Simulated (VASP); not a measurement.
Level of theory: r2SCAN+rVV10, VASP's PBE PAW potentials (set 64) (plane waves; VASP).

A VASP calculation is set up with these files.

POSCAR:
```
HgSe
1
    0.0000000000     3.0360000000     3.0360000000
    3.0360000000     0.0000000000     3.0360000000
    3.0360000000     3.0360000000     0.0000000000
Hg Se
1 1
Direct
  0.0000000000   0.0000000000   0.0000000000
  0.2500000000   0.2500000000   0.2500000000
```

**KPOINTS**
```
Automatic mesh
0
Gamma
7 7 7
0 0 0
```

INCAR:
```
# general
SYSTEM   = HgSe
PREC     = Accurate
ENCUT    = 400
LREAL    = .False.
LASPH    = .True.

# electronic loop
EDIFF    = 1E-6
NELM     = 100
ALGO     = Normal
LMAXMIX  = 6
LMIXTAU  = .True.

# smearing
ISMEAR   = 0
SIGMA    = 0.05

# functional
METAGGA  = R2SCAN
LUSE_VDW = .True.
BPARAM   = 11.95
CPARAM   = 0.0093

# ions
IBRION   = 2
NSW      = 60
ISIF     = 3
EDIFFG   = -0.01

# output
LWAVE    = .False.
LCHARG   = .False.
```

POTCAR, in this order: Hg Se (PBE.64 set). Program: vasp_std.

Energy and stress use the plane-wave basis of the starting cell. Unless said otherwise, spin-orbit coupling is left out, though it shifts the bands of the heavy elements here.

**Question.** What does the run give for the energy per atom (σ→0), volume per atom, band gap (on the k-mesh)?

**Answer.** 
```yaml
energy per atom (σ→0): -31.827 eV/atom
band gap (on the k-mesh): none (metal, semimetal or under 0.01 eV)
volume_per_atom: 29.20 Å³/atom
```

OSZICAR:
```
...
DAV:   5    -0.636538698132E+02   -0.64395E-02   -0.28881E-03   520   0.649E-01    0.560E-02
DAV:   6    -0.636531993882E+02    0.67042E-03   -0.63290E-04   520   0.233E-01    0.268E-02
DAV:   7    -0.636538679762E+02   -0.66859E-03   -0.47122E-04   520   0.261E-01    0.126E-02
DAV:   8    -0.636538562871E+02    0.11689E-04   -0.55564E-05   520   0.914E-02    0.842E-03
DAV:   9    -0.636538945060E+02   -0.38219E-04   -0.32215E-05   520   0.610E-02    0.670E-03
DAV:  10    -0.636538963880E+02   -0.18820E-05   -0.30636E-06   540   0.213E-02    0.252E-03
DAV:  11    -0.636538968060E+02   -0.41800E-06   -0.11413E-06   375   0.158E-02
   3 F= -.63653897E+02 E0= -.63653784E+02  d E =-.186991E-01
```

The structure comes from a measured HgSe entry (F-43m) of the Crystallography Open Database, whose conditions weren't checked. This run relaxes it. Symmetry was kept, so distortions that lower it aren't found.
